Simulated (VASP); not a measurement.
# AlFe (AlFe in the B2 ordering) (Pm-3m) in VASP: a series of runs

Runs on AlFe (AlFe in the B2 ordering). Level: PBE+D3(BJ). Tasks: single point, relaxation of cell and atoms.

Everything below comes from runs of VASP 6.6.1. Logs are shortened: lines on timing, memory, paths and dates and some standing lists are left out, and cuts for length are marked.

**1. The cell of the first run**

Symmetry: Pm-3m, No. 221, cubic system. Conventional cell: a = 2.845 Å, b = 2.845 Å, c = 2.845 Å, α = 90.00°, β = 90.00°, γ = 90.00°. Within 3.3 Å of Al (site symmetry m-3m) lie 8 Fe at 2.46 Å and 6 Al at 2.85 Å. Within 3.3 Å of Fe (site symmetry m-3m) lie 8 Al at 2.46 Å and 6 Fe at 2.85 Å.

**2. Single point, PBE+D3(BJ), collinear spin, ferromagnetic start**

The input, INCAR:

```
ALGO = Normal ; EDIFF = 1E-6
ENCUT = 520 ; GGA = PE
ISIF = 2 ; ISMEAR = 0
ISPIN = 2 ; IVDW = 12
LASPH = T ; LCHARG = T
LELF = T ; LMAXMIX = 4
LORBIT = 11 ; LREAL = F
LVHAR = T ; LWAVE = F
MAGMOM = 0 0.86 ; NBANDS = 16
NELM = 150 ; PREC = Accurate
SIGMA = 0.15
```

The input, KPOINTS:

```
k-points
0
Gamma
  10 10 10
```

The input, POSCAR:

```
AlFe
1.0
    2.8450820736      0.0000000000      0.0000000000
    0.0000000000      2.8450820736      0.0000000000
    0.0000000000      0.0000000000      2.8450820736
Al Fe
1 1
Direct
    0.0000000000      0.0000000000      0.0000000000
    0.5000000000      0.5000000000      0.5000000000
```

Potentials or basis: VASP PAW PBE potentials, release 64 (Al, Fe).

Started as:

```
$ cat potpaw_PBE.64/Al/POTCAR potpaw_PBE.64/Fe/POTCAR > POTCAR
$ mpirun -np 1 vasp_std > vasp.out
```

OUTCAR:

```text
EDIFF = 1E-6
   ENCUT = 520
   GGA = PE
   ISIF = 2
   ISMEAR = 0
   ISPIN = 2
   IVDW = 12
   LASPH = T
   LORBIT = 11
   LREAL = F
   NELM = 150
   PREC = Accurate
 IVDW          = 12

 ion  position               nearest neighbor table
   1  0.000  0.000  0.000-   2 2.46   2 2.46   2 2.46   2 2.46   2 2.46   2 2.46   2 2.46   2 2.46

   2  0.500  0.500  0.500-   1 2.46   1 2.46   1 2.46   1 2.46   1 2.46   1 2.46   1 2.46   1 2.46

  LATTYP: Found a simple cubic cell.
 ALAT       =     2.8450820736

  Lattice vectors:

 A1 = (   2.8450820736,   0.0000000000,   0.0000000000)
 A2 = (   0.0000000000,   2.8450820736,   0.0000000000)
 A3 = (   0.0000000000,   0.0000000000,   2.8450820736)

Analysis of symmetry for initial positions (statically):
=====================================================================
 Subroutine PRICEL returns:
 Original cell was already a primitive cell.

 Routine SETGRP: Setting up the symmetry group for a
 simple cubic supercell.

 Subroutine GETGRP returns: Found 48 space group operations
 (whereof 48 operations were pure point group operations)
 out of a pool of 48 trial point group operations.

The static configuration has the point symmetry O_h .

Analysis of symmetry for dynamics (positions and initial velocities):
=====================================================================
 Subroutine PRICEL returns:
 Original cell was already a primitive cell.

 Routine SETGRP: Setting up the symmetry group for a
 simple cubic supercell.

 Subroutine GETGRP returns: Found 48 space group operations
 (whereof 48 operations were pure point group operations)
 out of a pool of 48 trial point group operations.

The dynamic configuration has the point symmetry O_h .

Analysis of structural, dynamic, and magnetic symmetry:
=====================================================================
 Subroutine PRICEL returns:
 Original cell was already a primitive cell.

 Routine SETGRP: Setting up the symmetry group for a
 simple cubic supercell.

 Subroutine GETGRP returns: Found 48 space group operations
 (whereof 48 operations were pure point group operations)
 out of a pool of 48 trial point group operations.

The overall configuration has the point symmetry O_h .

 Subroutine INISYM returns: Found 48 space group operations
 (whereof 48 operations are pure point group operations),
 and found     1 'primitive' translations

----------------------------------------------------------------------------------------

                                     Primitive cell

  volume of cell :      23.0295

  direct lattice vectors                    reciprocal lattice vectors
     2.845082074  0.000000000  0.000000000     0.351483709  0.000000000  0.000000000
     0.000000000  2.845082074  0.000000000     0.000000000  0.351483709  0.000000000
     0.000000000  0.000000000  2.845082074     0.000000000  0.000000000  0.351483709

  length of vectors
     2.845082074  2.845082074  2.845082074     0.351483709  0.351483709  0.351483709

  position of ions in fractional coordinates (direct lattice)
     0.000000000  0.000000000  0.000000000
     0.500000000  0.500000000  0.500000000

  ion indices of the primitive-cell ions
   primitive index   ion index
                 1           1
                 2           2

----------------------------------------------------------------------------------------

 KPOINTS: k-points

Automatic generation of k-mesh.
 Grid dimensions read from file:
 generate k-points for:   10   10   10

 Generating k-lattice:

  Cartesian coordinates                     Fractional coordinates (reciprocal lattice)
     0.035148371  0.000000000  0.000000000     0.100000000  0.000000000  0.000000000
     0.000000000  0.035148371  0.000000000     0.000000000  0.100000000  0.000000000
     0.000000000  0.000000000  0.035148371     0.000000000  0.000000000  0.100000000

  Length of vectors
     0.035148371  0.035148371  0.035148371

  Shift w.r.t. Gamma in fractional coordinates (k-lattice)
     0.000000000  0.000000000  0.000000000

 Subroutine IBZKPT returns following result:
 ===========================================

 Found     56 irreducible k-points:

 Following reciprocal coordinates:
            Coordinates               Weight
  0.000000  0.000000  0.000000      1.000000
  0.100000  0.000000  0.000000      6.000000
  0.200000  0.000000  0.000000      6.000000
  0.300000  0.000000  0.000000      6.000000
  0.400000  0.000000  0.000000      6.000000
  0.500000  0.000000  0.000000      3.000000
[... 16 lines left out ...]
  0.200000  0.100000  0.100000     24.000000
  0.300000  0.100000  0.100000     24.000000
 [... further k-points ...]
   k-points           NKPTS =     56   k-points in BZ     NKDIM =     56   number of bands    NBANDS=     16
   number of dos      NEDOS =    301   number of ions     NIONS =      2
   total plane-waves  NPLWV =  13824
   dimension x,y,z NGX =    24 NGY =   24 NGZ =   24
   dimension x,y,z NGXF=    48 NGYF=   48 NGZF=   48
   ions per type =               1   1
   NGX,Y,Z   is equivalent  to a cutoff of  14.02, 14.02, 14.02 a.u.
   NGXF,Y,Z  is equivalent  to a cutoff of  28.05, 28.05, 28.05 a.u.
 SYSTEM =  unknown system
   PREC   = accura    normal or accurate (medium, high low for compatibility)
   ISTART =      0    job   : 0-new  1-cont  2-samecut
   ICHARG =      2    charge: 1-file 2-atom 10-const
   ISPIN  =      2    spin polarized calculation?
   LNONCOLLINEAR =      F non collinear calculations
   LSORBIT =      F    spin-orbit coupling
   LASPH  =      T    aspherical Exc in radial PAW
   ENCUT  =  520.0 eV  38.22 Ry    6.18 a.u.   5.29  5.29  5.29*2*pi/ulx,y,z
   NELM   =    150;   NELMIN=  2; NELMDL= -5     # of ELM steps
   EDIFF  = 0.1E-05   stopping-criterion for ELM
   LREAL  =      F    real-space projection
   EDIFFG = 0.1E-04   stopping-criterion for IOM
   NSW    =      0    number of steps for IOM
   IBRION =     -1    ionic relax: 0-MD 1-quasi-New 2-CG
   NFREE  =      0    steps in history (QN), initial steepest desc. (CG)
   ISIF   =      2    stress and relaxation
   ISYM   =      2    0-nonsym 1-usesym 2-fastsym
   POTIM  = 0.5000    time-step for ionic-motion
   TEBEG  =    0.0;   TEEND  =   0.0 temperature during run
   PSTRESS=    0.0 pullay stress
   NELECT =      11.0000    total number of electrons
   NUPDOWN=      -1.0000    fix difference up-down
   EMIN   =  10.00;   EMAX   =-10.00  energy-range for DOS
   EFERMI =   0.00;   METHOD = LEGACY
   ISMEAR =     0;   SIGMA  =   0.15  broadening in eV -4-tet -1-fermi 0-gaus
   EFERMI_NEDOS =   21; number of points for ismear=-14 and -15
   IALGO  =     38    algorithm
   IMIX   =      4    mixing-type and parameters
     AMIX     =   0.40;   BMIX     =  1.00
     AMIX_MAG =   1.60;   BMIX_MAG =  1.00
  volume/ion in A,a.u.               =      11.51        77.71
  Fermi-wavevector in a.u.,A,eV,Ry     =   1.279708  2.418298 22.281620  1.637653
  Thomas-Fermi vector in A             =   2.412178
   LORBIT       =     11    0 simple, 1 ext, 2 COOP (PROOUT), +10 PAW based schemes
   GGA     = PE    functional components
   LHFCALC =     F    Hartree Fock is set to
   AEXX    =    0.0000 exact exchange contribution
   IVDW    =    12    specifies the selected vdW correction
   LEPSILON=     F    determine dielectric tensor
   LRPA    =     F    only Hartree local field effects (RPA)
 spin polarized calculation
 Gauss-broadening in eV      SIGMA  =   0.15
  energy-cutoff  :      520.00
  volume of cell :       23.03
 maximum number of plane-waves:       638
 NGX is ok and might be reduce to    24
   NGX = 11   NGY = 11   NGZ = 11

 number of electron      11.0000003 magnetization       0.7082264

 Free energy of the ion-electron system (eV)
  ---------------------------------------------------
  ext. energy  EPLUGINS =         0.00000000
  ---------------------------------------------------
  free energy    TOTEN  =       -12.64845672 eV

  energy without entropy =      -12.62476695  energy(sigma->0) =      -12.63661183

 E-fermi :   8.3569     XC(G=0): -12.2922

 val. band max:        8.3567486663   @ k =   0.2000   0.2000   0.0000
 cond. band min:       8.3573356695   @ k =   0.5000   0.2000   0.2000
 fundamental gap:      0.0005870032
 Fermi energy:         8.3569248875

 spin component 1

 k-point     1 :       0.0000    0.0000    0.0000
  band No.  band energies     occupation
      1      -2.2456      1.00000
      2       5.7166      1.00000
      3       5.7166      1.00000
      4       7.9769      0.99983
      5       7.9769      0.99983
      6       7.9769      0.99983
[... 8 lines left out ...]
     15      30.5322      0.00000
     16      32.3409      0.00000

 k-point     2 :       0.1000    0.0000    0.0000
  band No.  band energies     occupation
      1      -2.0539      1.00000
      2       5.6995      1.00000
      3       5.7738      1.00000
      4       7.8638      1.00000
      5       7.8638      1.00000
      6       7.9889      0.99974
[... 8 lines left out ...]
     15      30.5149      0.00000
     16      30.5203      0.00000

 k-point     3 :       0.2000    0.0000    0.0000
  band No.  band energies     occupation
      1      -1.4863      1.00000
      2       5.5349      1.00000
      3       5.9283      1.00000
      4       7.5916      1.00000
      5       7.5916      1.00000
      6       8.0204      0.99924
[... 8 lines left out ...]
     15      28.3850      0.00000
     16      30.4683      0.00000
[... 362 lines left out ...]
 k-point    23 :       0.2000    0.1000    0.1000
  band No.  band energies     occupation
      1      -1.1170      1.00000
      2       5.6731      1.00000
      3       5.9417      1.00000
      4       7.4510      1.00000
      5       7.4831      1.00000
      6       7.8054      1.00000
[... 8 lines left out ...]
     15      28.0019      0.00000
     16      30.7010      0.00000

 k-point    24 :       0.3000    0.1000    0.1000
  band No.  band energies     occupation
      1      -0.2154      1.00000
      2       5.0804      1.00000
      3       6.1491      1.00000
      4       7.1472      1.00000
      5       7.2635      1.00000
      6       7.8524      1.00000
[... 8 lines left out ...]
     15      28.8155      0.00000
     16      30.0193      0.00000

 [... further k-points ...]

 spin component 2

 k-point     1 :       0.0000    0.0000    0.0000
  band No.  band energies     occupation
      1      -2.2344      1.00000
      2       6.1121      1.00000
      3       6.1121      1.00000
      4       8.7978      0.00002
      5       8.7978      0.00002
      6       8.7978      0.00002
[... 8 lines left out ...]
     15      30.5783      0.00000
     16      32.3268      0.00000

 k-point     2 :       0.1000    0.0000    0.0000
  band No.  band energies     occupation
      1      -2.0428      1.00000
      2       6.0767      1.00000
      3       6.1746      1.00000
      4       8.6678      0.00169
      5       8.6678      0.00169
      6       8.8111      0.00001
[... 8 lines left out ...]
     15      30.5486      0.00000
     16      30.5546      0.00000

 k-point     3 :       0.2000    0.0000    0.0000
  band No.  band energies     occupation
      1      -1.4755      1.00000
      2       5.8410      1.00000
      3       6.3443      1.00000
      4       8.3606      0.48611
      5       8.3606      0.48609
      6       8.8460      0.00000
[... 8 lines left out ...]
     15      28.4566      0.00000
     16      30.4905      0.00000
[... 362 lines left out ...]
 k-point    23 :       0.2000    0.1000    0.1000
  band No.  band energies     occupation
      1      -1.1061      1.00000
      2       5.9915      1.00000
      3       6.3399      1.00000
      4       8.1800      0.95234
      5       8.2303      0.88381
      6       8.5998      0.01101
[... 8 lines left out ...]
     15      28.0906      0.00000
     16      30.7364      0.00000

 k-point    24 :       0.3000    0.1000    0.1000
  band No.  band energies     occupation
      1      -0.2033      1.00000
      2       5.2800      1.00000
      3       6.5762      1.00000
      4       7.8499      1.00000
      5       7.9617      0.99990
      6       8.6530      0.00262
[... 8 lines left out ...]
     15      28.8826      0.00000
     16      30.0759      0.00000

 [... further k-points ...]

------------------------ aborting loop because EDIFF is reached ----------------------------------------

 Edisp (eV)   -0.82929

 E8    (eV) :    -0.3718

  FORCE on cell =-STRESS in cart. coord.  units (eV):
  Direction    XX          YY          ZZ          XY          YZ          ZX
  --------------------------------------------------------------------------------------
  -------------------------------------------------------------------------------------
  Total      -0.00446    -0.00446    -0.00446    -0.00000     0.00000    -0.00000
  in kB      -0.31006    -0.31006    -0.31006    -0.00000     0.00000    -0.00000
  external pressure =       -0.31 kB  Pullay stress =        0.00 kB

 VOLUME and BASIS-vectors are now :
 -----------------------------------------------------------------------------
  energy-cutoff  :      520.00
  volume of cell :       23.03
      direct lattice vectors                 reciprocal lattice vectors
     2.845082074  0.000000000  0.000000000     0.351483709  0.000000000  0.000000000
     0.000000000  2.845082074  0.000000000     0.000000000  0.351483709  0.000000000
     0.000000000  0.000000000  2.845082074     0.000000000  0.000000000  0.351483709

 POSITION                                       TOTAL-FORCE (eV/Angst)
 -----------------------------------------------------------------------------------
      0.00000      0.00000      0.00000         0.000000      0.000000      0.000000
      1.42254      1.42254      1.42254         0.000000      0.000000      0.000000
 -----------------------------------------------------------------------------------
    total drift:                                0.000000     -0.000000     -0.000000

  FREE ENERGIE OF THE ION-ELECTRON SYSTEM (eV)
  ---------------------------------------------------
  free  energy   TOTEN  =       -13.4777441148 eV

  energy  without entropy=      -13.4540543479  energy(sigma->0) =      -13.46589923

 total charge

# of ion       s       p       d       tot
------------------------------------------
    1        0.404   0.451   0.000   0.855
    2        0.443   0.526   6.513   7.482
--------------------------------------------------
tot          0.847   0.977   6.513   8.337

 magnetization (x)

# of ion       s       p       d       tot
------------------------------------------
    1       -0.008  -0.016   0.000  -0.024
    2        0.000   0.009   0.737   0.746
--------------------------------------------------
tot         -0.007  -0.008   0.737   0.722
```

Run time: 25 s. Hardware: 1 thread of Intel Xeon Platinum 8488C (Sapphire Rapids), shared host; peak memory 0.17 GiB.

Results:

| Item | Value |
| --- | --- |
| Free energy | -13.4777 eV |
| Pressure | 0.0 GPa |
| Net moment | 0.71 μB per cell |
| Site moments | Al -0.02; Fe +0.75 μB |
| Valence electrons inside the program's atomic spheres | Al 0.85; Fe 7.48 |
| Dispersion energy per atom | -0.415 eV |

Caveat: pairwise dispersion overbinds metals, which lowers pressure and volume.

(Continued in part 2 of 2.)
